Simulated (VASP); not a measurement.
Computed with PBE GGA with D3 dispersion (Becke-Johnson damping), VASP's PBE PAW potentials (set 64) (plane waves; VASP).

A VASP calculation is set up with these files.

### POSCAR
```
Al slab of WSe2/Al
1
    5.6811260000     0.0000000000     0.0000000000
   -2.8405630000     4.9200000000     0.0000000000
    0.0000000000     0.0000000000    22.0148060000
Al
16
Direct
  0.0000000000   0.0000000000   0.3406800000
  0.3333330000   0.1666670000   0.4468930000
  0.1666670000   0.3333330000   0.5531070000
  0.0000000000   0.0000000000   0.6593200000
  0.0000000000   0.5000000000   0.3406800000
  0.3333330000   0.6666670000   0.4468930000
  0.1666670000   0.8333330000   0.5531070000
  0.0000000000   0.5000000000   0.6593200000
  0.5000000000   0.0000000000   0.3406800000
  0.8333330000   0.1666670000   0.4468930000
  0.6666670000   0.3333330000   0.5531070000
  0.5000000000   0.0000000000   0.6593200000
  0.5000000000   0.5000000000   0.3406800000
  0.8333330000   0.6666670000   0.4468930000
  0.6666670000   0.8333330000   0.5531070000
  0.5000000000   0.5000000000   0.6593200000
```

**INCAR**
```
SYSTEM=Al slab of WSe2/Al
PREC=Normal; ENCUT=350; LREAL=Auto
LASPH=.True.; SYMPREC=1E-4
EDIFF=1E-5; NELM=100; NELMIN=4
ALGO=Normal
ISMEAR=1; SIGMA=0.1
GGA=PE; IVDW=12
IBRION=2; NSW=70; ISIF=2
EDIFFG=-0.03
LWAVE=.True.; LCHARG=.False.
DIPOL=0.5 0.5 0.5
LDIPOL=.True.; IDIPOL=3
```

**KPOINTS**
```
Automatic mesh
0
Gamma
5 5 1
0 0 0
```

POTCAR, in this order: Al (PBE.64 set). Program: vasp_std.

What VASP printed:

File OSZICAR:
```
       N       E                     dE             d eps       ncg     rms          rms(c)
DAV:   1     0.131018892441E+03    0.13102E+03   -0.12296E+04   330   0.778E+02
DAV:   2    -0.502348693068E+02   -0.18125E+03   -0.17344E+03   441   0.155E+02
DAV:   3    -0.589982964211E+02   -0.87634E+01   -0.84746E+01   427   0.344E+01
DAV:   4    -0.593975352260E+02   -0.39924E+00   -0.39771E+00   531   0.855E+00
DAV:   5    -0.594127157020E+02   -0.15180E-01   -0.15176E-01   540   0.152E+00    0.583E+00
DAV:   6    -0.574920818245E+02    0.19206E+01   -0.82000E+00   357   0.788E+00    0.332E+00
DAV:   7    -0.572437240000E+02    0.24836E+00   -0.69064E-01   426   0.369E+00    0.181E+00
DAV:   8    -0.570996261240E+02    0.14410E+00   -0.43412E-01   376   0.188E+00    0.489E-01
DAV:   9    -0.570942008313E+02    0.54253E-02   -0.23365E-02   436   0.626E-01    0.274E-01
DAV:  10    -0.570901606492E+02    0.40402E-02   -0.88153E-03   419   0.309E-01    0.111E-01
DAV:  11    -0.570901701970E+02   -0.95478E-05   -0.82282E-03   387   0.234E-01    0.640E-02
DAV:  12    -0.570908631718E+02   -0.69297E-03   -0.10636E-03   451   0.134E-01    0.312E-02
DAV:  13    -0.570911764873E+02   -0.31332E-03   -0.94675E-04   411   0.893E-02    0.204E-02
DAV:  14    -0.570914792633E+02   -0.30278E-03   -0.10297E-04   420   0.343E-02    0.148E-02
DAV:  15    -0.570917267329E+02   -0.24747E-03   -0.14840E-04   370   0.333E-02    0.870E-03
DAV:  16    -0.570918395854E+02   -0.11285E-03   -0.68950E-05   321   0.249E-02    0.565E-03
DAV:  17    -0.570920777277E+02   -0.23814E-03   -0.14881E-05   274   0.132E-02    0.310E-03
DAV:  18    -0.570923425870E+02   -0.26486E-03   -0.38116E-05   262   0.103E-02    0.137E-03
DAV:  19    -0.570924159885E+02   -0.73401E-04   -0.11007E-05   263   0.610E-03    0.112E-03
DAV:  20    -0.570924297489E+02   -0.13760E-04   -0.16146E-06   230   0.393E-03    0.686E-04
DAV:  21    -0.570924314858E+02   -0.17369E-05   -0.22175E-07   195   0.226E-03
   1 F= -.61201300E+02 E0= -.61198538E+02  d E =-.612013E+02
       N       E                     dE             d eps       ncg     rms          rms(c)
DAV:   1    -0.571010036667E+02   -0.85739E-02   -0.98375E-02   357   0.126E+00    0.832E-02
DAV:   2    -0.571010555580E+02   -0.51891E-04   -0.55917E-03   398   0.340E-01    0.482E-02
DAV:   3    -0.571010107807E+02    0.44777E-04   -0.44972E-04   441   0.967E-02    0.280E-02
DAV:   4    -0.571010003120E+02    0.10469E-04   -0.77862E-05   391   0.356E-02    0.234E-02
DAV:   5    -0.571009987410E+02    0.15710E-05   -0.92507E-06   236   0.155E-02
   2 F= -.61208923E+02 E0= -.61206187E+02  d E =-.762336E-02
       N       E                     dE             d eps       ncg     rms          rms(c)
DAV:   1    -0.571039898007E+02   -0.29895E-02   -0.83480E-02   363   0.117E+00    0.780E-02
DAV:   2    -0.571040252148E+02   -0.35414E-04   -0.48789E-03   406   0.315E-01    0.482E-02
DAV:   3    -0.571039816126E+02    0.43602E-04   -0.38521E-04   447   0.880E-02    0.271E-02
DAV:   4    -0.571039724621E+02    0.91505E-05   -0.66767E-05   391   0.328E-02
   3 F= -.61211003E+02 E0= -.61208320E+02  d E =-.970366E-02
```

OUTCAR:
```
------------------------ aborting loop because EDIFF is reached ----------------------------------------
 Edisp (eV)   -4.10703
  FORCE on cell =-STRESS in cart. coord.  units (eV):
  Direction    XX          YY          ZZ          XY          YZ          ZX
  --------------------------------------------------------------------------------------
  Total      -8.94410    -8.94410     0.34360    -0.00000     0.00000     0.00000
  in kB     -23.28804   -23.28805     0.89463    -0.00000     0.00000     0.00000
  external pressure =      -15.23 kB  Pullay stress =        0.00 kB
  volume of cell :      615.34
      direct lattice vectors                 reciprocal lattice vectors
     5.681126000  0.000000000  0.000000000     0.176021444  0.101626016  0.000000000
    -2.840563000  4.920000000  0.000000000     0.000000000  0.203252033  0.000000000
     0.000000000  0.000000000 22.014806000     0.000000000  0.000000000  0.045423975
 POSITION                                       TOTAL-FORCE (eV/Angst)
 -----------------------------------------------------------------------------------
      0.00000      0.00000      7.49173         0.000000      0.000000     -0.010315
      1.42028      0.82000      9.85119         0.000000      0.000000     -0.012791
      0.00000      1.64000     12.16362        -0.000000     -0.000000      0.012791
      0.00000      0.00000     14.52308        -0.000000      0.000000      0.010315
     -1.42028      2.46000      7.49173         0.000000      0.000000     -0.010315
     -0.00000      3.28000      9.85119        -0.000000      0.000000     -0.012791
     -1.42028      4.10000     12.16362        -0.000000     -0.000000      0.012791
     -1.42028      2.46000     14.52308        -0.000000      0.000000      0.010315
      2.84056      0.00000      7.49173         0.000000      0.000000     -0.010315
      4.26084      0.82000      9.85119         0.000000      0.000000     -0.012791
      2.84057      1.64000     12.16362         0.000000     -0.000000      0.012791
      2.84056      0.00000     14.52308         0.000000      0.000000      0.010315
      1.42028      2.46000      7.49173         0.000000     -0.000000     -0.010315
      2.84056      3.28000      9.85119         0.000000     -0.000000     -0.012791
      1.42028      4.10000     12.16362        -0.000000      0.000000      0.012791
      1.42028      2.46000     14.52308        -0.000000      0.000000      0.010315
 -----------------------------------------------------------------------------------
    total drift:                               -0.000000     -0.000000      0.000000
  FREE ENERGIE OF THE ION-ELECTRON SYSTEM (eV)
  ---------------------------------------------------
  free  energy   TOTEN  =       -61.2110034751 eV

  energy  without entropy=      -61.2029536205  energy(sigma->0) =      -61.20832019

 reached required accuracy - stopping structural energy minimisation
```
(Selected blocks of OUTCAR.)

File CONTCAR:
```
Al slab of WSe2/Al
   1.00000000000000
     5.6811259999999999    0.0000000000000000    0.0000000000000000
    -2.8405629999999999    4.9199999999999999    0.0000000000000000
     0.0000000000000000    0.0000000000000000   22.0148060000000001
  Al
    16
Direct
     0.0000000000000000    0.0000000000000000    0.3403040503495895
     0.3333330000000032    0.1666669999999968    0.4474801519103626
     0.1666669999999968    0.3333330000000032    0.5525198480896374
     0.0000000000000000    0.0000000000000000    0.6596959496504105
     0.0000000000000000    0.5000000000000000    0.3403040503495895
     0.3333330000000032    0.6666669999999968    0.4474801519103626
     0.1666669999999968    0.8333330000000032    0.5525198480896374
     0.0000000000000000    0.5000000000000000    0.6596959496504105
     0.5000000000000000    0.0000000000000000    0.3403040503495895
     0.8333330000000032    0.1666669999999968    0.4474801519103626
     0.6666669999999968    0.3333330000000032    0.5525198480896374
     0.5000000000000000    0.0000000000000000    0.6596959496504105
     0.5000000000000000    0.5000000000000000    0.3403040503495895
     0.8333330000000032    0.6666669999999968    0.4474801519103626
     0.6666669999999968    0.8333330000000032    0.5525198480896374
     0.5000000000000000    0.5000000000000000    0.6596959496504105
```

The cell is a thin slab with vacuum, built from Al (fcc). Its in-plane lattice is that of a WSe2/Al contact cell and was held fixed, not relaxed for Al: only the atoms moved. The in-plane stress that remains is therefore that of a constrained slab, not of bulk Al at equilibrium.
